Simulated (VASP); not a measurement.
# Sr4Zr3TiO12 in VASP: a series of runs

Aim: see how the results for Sr4Zr3TiO12 move with the level of theory and the settings. Levels: PBEsol, r2SCAN. Tasks: single point.

Everything below comes from runs of VASP 6.6.1. Logs are shortened: lines on timing, memory, paths and dates and some standing lists are left out, and cuts for length are marked.

**1. The cell of the first run**

The typed cell holds 40 atoms: a = 8.080 Å, b = 8.080 Å, c = 8.080 Å, α = 90.00°, β = 90.00°, γ = 90.00°.

**2. Single point, PBEsol**

The input, INCAR:

```
SYSTEM = Sr4Zr3TiO12
  PREC = Accurate
  ENCUT = 520
  EDIFF = 1E-7
  ISMEAR = -1
  SIGMA = 0.05
  LREAL = Auto
  LASPH = .True.
  NELM = 80
  ALGO = Normal
  ISIF = 2
  LWAVE = .False.
  LCHARG = .False.
  GGA = PS
  ISYM = 0
  NBANDS = 186
```

The input, KPOINTS:

```
Automatic mesh
0
Gamma
  1 1 1
  0.25 0.25 0.25
```

The input, POSCAR:

```
Sr4Zr3TiO12
1.0
    8.0796030562      0.0000000000      0.0000000000
    0.0000000000      8.0796030562      0.0000000000
    0.0000000000      0.0000000000      8.0796030562
Sr Zr Ti O
8 6 2 24
Direct
    0.0095790000      0.9881240000      0.0003270000
    0.9797550000      0.0075610000      0.5008470000
    0.9984600000      0.4831020000      0.9994960000
    0.9813100000      0.5147040000      0.4988390000
    0.5193920000      0.9851550000      0.0015680000
    0.5022630000      0.0167250000      0.5008990000
    0.5209480000      0.4922130000      0.9995690000
    0.4911570000      0.5116850000      0.5001210000
    0.2503600000      0.2499010000      0.2502250000
    0.2503580000      0.2499160000      0.7502150000
    0.2503380000      0.7499050000      0.2502270000
    0.2503790000      0.7499110000      0.7502200000
    0.7503680000      0.2498980000      0.2502080000
    0.7503600000      0.7499140000      0.7502110000
    0.7503640000      0.2499110000      0.7502040000
    0.7503270000      0.7498830000      0.2501900000
    0.2751120000      0.3073060000      0.0000000000
    0.2256000000      0.1924830000      0.5004070000
    0.2037930000      0.7102870000      0.0004350000
    0.2970030000      0.7895010000      0.5000230000
    0.7149050000      0.2360220000      0.9927660000
    0.7858060000      0.2637820000      0.5076670000
    0.7801020000      0.7730340000      0.0077010000
    0.7206740000      0.7267610000      0.4927720000
    0.9993920000      0.2185110000      0.2123810000
    0.9915800000      0.2223230000      0.7834190000
    0.9913000000      0.7797940000      0.2848230000
    0.9992460000      0.7825050000      0.7110630000
    0.5013590000      0.2813480000      0.2879980000
    0.5091250000      0.2775060000      0.7170090000
    0.5095180000      0.7200290000      0.2156570000
    0.5015090000      0.7173200000      0.7894450000
    0.2806860000      0.9995480000      0.1992910000
    0.2804990000      0.0001170000      0.8017850000
    0.2201190000      0.5002770000      0.3011690000
    0.2202310000      0.4997010000      0.6986430000
    0.7207430000      0.9927210000      0.2701990000
    0.7213860000      0.0073290000      0.7305380000
    0.7800530000      0.5071000000      0.2302600000
    0.7793120000      0.4924860000      0.7699140000
```

Potentials or basis: VASP PAW PBE potentials, release 64 (Sr_sv, Zr_sv, Ti_sv, O).

On the command line:

```
cat potpaw_PBE.64/Sr_sv/POTCAR potpaw_PBE.64/Zr_sv/POTCAR potpaw_PBE.64/Ti_sv/POTCAR potpaw_PBE.64/O/POTCAR > POTCAR
mpirun -np 1 vasp_std > vasp.out
```

OUTCAR:

```text
SYSTEM = Sr4Zr3TiO12
   PREC = Accurate
   ENCUT = 520
   EDIFF = 1E-7
   ISMEAR = -1
   LREAL = Auto
   LASPH = .True.
   NELM = 80
   ISIF = 2
   GGA = PS
   ISYM = 0

 ion  position               nearest neighbor table
   1  0.010  0.988  0.000-  25 2.53  23 2.54  26 2.58  34 2.72  33 2.72  19 2.74  27 2.85  28 2.87
                            21 3.11  38 3.19  37 3.19  17 3.35  11 3.40  12 3.40  16 3.49  14 3.49
   2  0.980  0.008  0.501-  18 2.49  28 2.49  27 2.54  22 2.60  38 2.79  37 2.80  26 2.87  25 2.89
                            24 3.09  20 3.11  15 3.37  13 3.37  34 3.44  14 3.44  33 3.44  16 3.45
   3  0.998  0.483  0.999-  19 2.47  40 2.57  39 2.57  17 2.65  26 2.74  25 2.74  23 2.93  36 3.02
                            35 3.03  21 3.04  27 3.33  28 3.36  15 3.41  13 3.42  10 3.43   9 3.43
   4  0.981  0.515  0.499-  35 2.51  36 2.52  22 2.57  39 2.71  24 2.72  40 2.74  27 2.75  28 2.76
                            18 3.27  26 3.30  25 3.33  16 3.34  14 3.35  20 3.38  13 3.48  15 3.49
   5  0.519  0.985  0.002-  33 2.51  34 2.52  21 2.57  37 2.71  23 2.72  38 2.74  31 2.75  32 2.76
                            17 3.27  30 3.30  29 3.33  16 3.34  14 3.35  19 3.38  13 3.48  15 3.49
   6  0.502  0.017  0.501-  20 2.47  38 2.57  37 2.57  18 2.65  30 2.74  29 2.74  24 2.93  34 3.02
                            33 3.03  22 3.04  31 3.33  32 3.36  15 3.41  13 3.42  10 3.43   9 3.43
   7  0.521  0.492  1.000-  17 2.49  32 2.49  31 2.54  21 2.60  40 2.79  39 2.81  30 2.87  29 2.89
                            23 3.09  19 3.11  15 3.37  13 3.37  36 3.44  14 3.44  35 3.44  16 3.45
   8  0.491  0.512  0.500-  29 2.53  24 2.54  30 2.58  36 2.72  35 2.72  20 2.74  31 2.85  32 2.87
                            22 3.11  40 3.19  39 3.19  18 3.35  11 3.40  12 3.40  16 3.49  14 3.49
   9  0.250  0.250  0.250-  25 2.07  29 2.07  33 2.08  35 2.08  18 2.08  17 2.08   6 3.43   3 3.43
                             1 3.51   8 3.51   7 3.57   2 3.57   5 3.65   4 3.65
  10  0.250  0.250  0.750-  36 2.08  34 2.08  17 2.08  18 2.08  30 2.12  26 2.12   3 3.43   6 3.43
                             8 3.51   1 3.51   7 3.56   2 3.56   5 3.66   4 3.66
  11  0.250  0.750  0.250-  35 2.07  33 2.07  19 2.08  20 2.08  27 2.13  31 2.13   1 3.40   8 3.40
                             4 3.52   5 3.52   3 3.59   6 3.59   2 3.64   7 3.64
[... 32 lines left out ...]
  39  0.780  0.507  0.230-  16 1.98  13 2.10   3 2.57   4 2.71   7 2.81   8 3.19
  40  0.779  0.492  0.770-  15 1.98  14 2.10   3 2.57   4 2.74   7 2.79   8 3.19

IMPORTANT INFORMATION: All symmetrisations will be switched off!
NOSYMM: (Re-)initialisation of all symmetry stuff for point group C_1.

----------------------------------------------------------------------------------------

                                     Primitive cell

  volume of cell :     527.4364

  direct lattice vectors                    reciprocal lattice vectors
     8.079603056  0.000000000  0.000000000     0.123768457  0.000000000  0.000000000
     0.000000000  8.079603056  0.000000000     0.000000000  0.123768457  0.000000000
     0.000000000  0.000000000  8.079603056     0.000000000  0.000000000  0.123768457

  length of vectors
     8.079603056  8.079603056  8.079603056     0.123768457  0.123768457  0.123768457

  position of ions in fractional coordinates (direct lattice)
     0.009579000  0.988124000  0.000327000
     0.979755000  0.007561000  0.500847000
     0.998460000  0.483102000  0.999496000
     0.981310000  0.514704000  0.498839000
     0.519392000  0.985155000  0.001568000
     0.502263000  0.016725000  0.500899000
[... 32 lines left out ...]
     0.780053000  0.507100000  0.230260000
     0.779312000  0.492486000  0.769914000

  ion indices of the primitive-cell ions
   primitive index   ion index
                 1           1
                 2           2
                 3           3
                 4           4
                 5           5
                 6           6
[... 32 lines left out ...]
                39          39
                40          40

----------------------------------------------------------------------------------------

 KPOINTS: Automatic mesh

Automatic generation of k-mesh.
 Grid dimensions read from file:
 generate k-points for:    1    1    1

 Generating k-lattice:

  Cartesian coordinates                     Fractional coordinates (reciprocal lattice)
     0.123768457  0.000000000  0.000000000     1.000000000  0.000000000  0.000000000
     0.000000000  0.123768457  0.000000000     0.000000000  1.000000000  0.000000000
     0.000000000  0.000000000  0.123768457     0.000000000  0.000000000  1.000000000

  Length of vectors
     0.123768457  0.123768457  0.123768457

  Shift w.r.t. Gamma in fractional coordinates (k-lattice)
     0.250000000  0.250000000  0.250000000

 Subroutine IBZKPT returns following result:
 ===========================================

 Found      4 irreducible k-points:

 Following reciprocal coordinates:
            Coordinates               Weight
  0.250000  0.250000  0.250000      2.000000
 -0.250000  0.250000  0.250000      2.000000
 -0.250000 -0.250000  0.250000      2.000000
  0.250000 -0.250000  0.250000      2.000000
   k-points           NKPTS =      4   k-points in BZ     NKDIM =      4   number of bands    NBANDS=    186
   number of dos      NEDOS =    301   number of ions     NIONS =     40
   total plane-waves  NPLWV = 216000
   dimension x,y,z NGX =    60 NGY =   60 NGZ =   60
   dimension x,y,z NGXF=   120 NGYF=  120 NGZF=  120
   ions per type =               8   6   2  24
   NGX,Y,Z   is equivalent  to a cutoff of  12.35, 12.35, 12.35 a.u.
   NGXF,Y,Z  is equivalent  to a cutoff of  24.69, 24.69, 24.69 a.u.
 SYSTEM =  Sr4Zr3TiO12
   PREC   = accura    normal or accurate (medium, high low for compatibility)
   ISTART =      0    job   : 0-new  1-cont  2-samecut
   ICHARG =      2    charge: 1-file 2-atom 10-const
   ISPIN  =      1    spin polarized calculation?
   LNONCOLLINEAR =      F non collinear calculations
   LSORBIT =      F    spin-orbit coupling
   LASPH  =      T    aspherical Exc in radial PAW
   ENCUT  =  520.0 eV  38.22 Ry    6.18 a.u.  15.02 15.02 15.02*2*pi/ulx,y,z
   NELM   =     80;   NELMIN=  2; NELMDL= -5     # of ELM steps
   EDIFF  = 0.1E-06   stopping-criterion for ELM
   LREAL  =      T    real-space projection
   EDIFFG = 0.1E-05   stopping-criterion for IOM
   NSW    =      0    number of steps for IOM
   IBRION =     -1    ionic relax: 0-MD 1-quasi-New 2-CG
   NFREE  =      0    steps in history (QN), initial steepest desc. (CG)
   ISIF   =      2    stress and relaxation
   ISYM   =      0    0-nonsym 1-usesym 2-fastsym
   POTIM  = 0.5000    time-step for ionic-motion
   TEBEG  =    0.0;   TEEND  =   0.0 temperature during run
   PSTRESS=    0.0 pullay stress
   NELECT =     320.0000    total number of electrons
   NUPDOWN=      -1.0000    fix difference up-down
   EMIN   =  10.00;   EMAX   =-10.00  energy-range for DOS
   EFERMI =   0.00;   METHOD = LEGACY
   ISMEAR =    -1;   SIGMA  =   0.05  broadening in eV -4-tet -1-fermi 0-gaus
   EFERMI_NEDOS =   21; number of points for ismear=-14 and -15
   IALGO  =     38    algorithm
   IMIX   =      4    mixing-type and parameters
     AMIX     =   0.40;   BMIX     =  1.00
     AMIX_MAG =   1.60;   BMIX_MAG =  1.00
  volume/ion in A,a.u.               =      13.19        88.98
  Fermi-wavevector in a.u.,A,eV,Ry     =   1.385909  2.618989 26.133315  1.920744
  Thomas-Fermi vector in A             =   2.510275
   LORBIT       =      0    0 simple, 1 ext, 2 COOP (PROOUT), +10 PAW based schemes
   GGA     = PS    functional components
   LHFCALC =     F    Hartree Fock is set to
   AEXX    =    0.0000 exact exchange contribution
   IVDW    =     0    specifies the selected vdW correction
   LEPSILON=     F    determine dielectric tensor
   LRPA    =     F    only Hartree local field effects (RPA)
 non-spin polarized calculation
  energy-cutoff  :      520.00
  volume of cell :      527.44
 maximum number of plane-waves:     14186
   NGX = 31   NGY = 31   NGZ = 31

 number of electron     319.9999942 magnetization

 Free energy of the ion-electron system (eV)
  ---------------------------------------------------
  ext. energy  EPLUGINS =         0.00000000
  ---------------------------------------------------
  free energy    TOTEN  =      -344.09535966 eV

  energy without entropy =     -344.09535966  energy(sigma->0) =     -344.09535966

 E-fermi :   4.8907     XC(G=0): -11.1871

 val. band max:        3.4926701842   @ k =  -0.2500   0.2500   0.2500
 cond. band min:       6.7264845775   @ k =  -0.2500  -0.2500   0.2500
 fundamental gap:      3.2338143933
 Fermi energy:         4.8906735670

 k-point     1 :       0.2500    0.2500    0.2500
  band No.  band energies     occupation
      1     -52.3043      2.00000
      2     -52.3006      2.00000
      3     -43.2199      2.00000
      4     -43.2075      2.00000
      5     -43.0945      2.00000
      6     -43.0830      2.00000
[... 164 lines left out ...]
    171       8.4875      0.00000
    172       8.8904      0.00000

 k-point     2 :      -0.2500    0.2500    0.2500
  band No.  band energies     occupation
      1     -52.3043      2.00000
      2     -52.3006      2.00000
      3     -43.2199      2.00000
      4     -43.2075      2.00000
      5     -43.0945      2.00000
      6     -43.0830      2.00000
[... 164 lines left out ...]
    171       8.4851      0.00000
    172       8.8707      0.00000

 k-point     3 :      -0.2500   -0.2500    0.2500
  band No.  band energies     occupation
      1     -52.3043      2.00000
      2     -52.3006      2.00000
      3     -43.2199      2.00000
      4     -43.2075      2.00000
      5     -43.0945      2.00000
      6     -43.0830      2.00000
[... 164 lines left out ...]
    171       8.4796      0.00000
    172       8.8697      0.00000

 k-point     4 :       0.2500   -0.2500    0.2500
  band No.  band energies     occupation
      1     -52.3043      2.00000
      2     -52.3006      2.00000
      3     -43.2199      2.00000
      4     -43.2075      2.00000
      5     -43.0945      2.00000
      6     -43.0830      2.00000
[... 164 lines left out ...]
    171       8.4829      0.00000
    172       8.8429      0.00000
 [bands above 172 left out]

------------------------ aborting loop because EDIFF is reached ----------------------------------------

  FORCE on cell =-STRESS in cart. coord.  units (eV):
  Direction    XX          YY          ZZ          XY          YZ          ZX
  --------------------------------------------------------------------------------------
  -------------------------------------------------------------------------------------
  Total        3.7090811      1.7345359      0.2339975     -1.0941676     -0.3308813     -0.2797305
  in kB       11.2669622      5.2689467      0.7108071     -3.3237194     -1.0051081     -0.8497287
  external PRESSURE =       5.7489053 kB  Pullay stress =       0.0000000 kB

 VOLUME and BASIS-vectors are now :
 -----------------------------------------------------------------------------
  energy-cutoff  :      520.00
  volume of cell :      527.44
      direct lattice vectors                 reciprocal lattice vectors
     8.079603056  0.000000000  0.000000000     0.123768457  0.000000000  0.000000000
     0.000000000  8.079603056  0.000000000     0.000000000  0.123768457  0.000000000
     0.000000000  0.000000000  8.079603056     0.000000000  0.000000000  0.123768457

 POSITION                                       TOTAL-FORCE (eV/Angst)
 -----------------------------------------------------------------------------------
      0.07739      7.98365      0.00264        -0.015504     -0.009518      0.013431
      7.91603      0.06109      4.04664        -0.002189      0.010411     -0.022968
      8.06716      3.90327      8.07553         0.001094     -0.000478     -0.019822
      7.92860      4.15860      4.03042        -0.022318     -0.009863      0.018660
      4.19648      7.95966      0.01267         0.021157      0.010354     -0.019985
      4.05809      0.13513      4.04707        -0.003585      0.001195      0.018403
[... 32 lines left out ...]
      6.30252      4.09717      1.86041         0.005960     -0.002005     -0.009569
      6.29653      3.97909      6.22060        -0.031876      0.000870     -0.001219
 -----------------------------------------------------------------------------------
    total drift:                                0.054646     -0.019496      0.033126

  FREE ENERGIE OF THE ION-ELECTRON SYSTEM (eV)
  ---------------------------------------------------
  free  energy   TOTEN  =      -344.0953596634 eV

  energy  without entropy=     -344.0953596634  energy(sigma->0) =     -344.09535966
```

It took 14 min on 1 thread of Intel Xeon Platinum 8375C at 2.90GHz (Ice Lake), shared host; peak memory 0.65 GiB.

What came out:

```yaml
Free_energy: -344.0954 eV
Pressure: 0.6 GPa
Largest_force: 0.034 eV/Å
Band_gap_on_the_k_mesh: 3.23 eV (least direct gap 3.24 eV)
```

Forces on the atoms (eV/Å):
```
Sr  -0.016 -0.010  0.013
Sr  -0.002  0.010 -0.023
Sr   0.001  0.000 -0.020
Sr  -0.022 -0.010  0.019
Sr   0.021  0.010 -0.020
Sr  -0.004  0.001  0.018
Sr  -0.001 -0.009  0.022
Sr   0.013  0.011 -0.016
Zr   0.002  0.001  0.000
Zr   0.001 -0.001  0.000
Zr   0.001  0.000  0.001
Zr   0.001  0.000  0.001
Zr   0.002  0.000  0.000
Zr   0.002  0.000  0.001
Ti   0.023 -0.006  0.010
Ti   0.022 -0.008  0.011
O   -0.012 -0.007 -0.009
O    0.007  0.010  0.011
O    0.012  0.015  0.005
O   -0.016 -0.013 -0.008
O    0.010  0.004  0.016
O   -0.013 -0.003 -0.020
O   -0.016 -0.012 -0.015
O    0.013  0.013  0.012
O    0.014  0.028  0.007
O    0.017 -0.008  0.002
O    0.007 -0.028 -0.001
O    0.012  0.010  0.003
O   -0.016 -0.030 -0.005
O   -0.021  0.009 -0.002
O   -0.013  0.028  0.000
O   -0.017 -0.007 -0.004
O    0.010 -0.003  0.004
O   -0.029 -0.003 -0.009
O   -0.014  0.003 -0.004
O    0.024  0.004  0.004
O   -0.010  0.003  0.006
O    0.031  0.000 -0.002
O    0.006 -0.002 -0.010
O   -0.032  0.001 -0.001
```

Caveat: the PAW data sets were made with another functional, which shifts forces and pressure a little; a shifted mesh leaves out Γ, where band edges can lie. A k mesh can miss the band edges.

(Continued in part 2 of 2.)
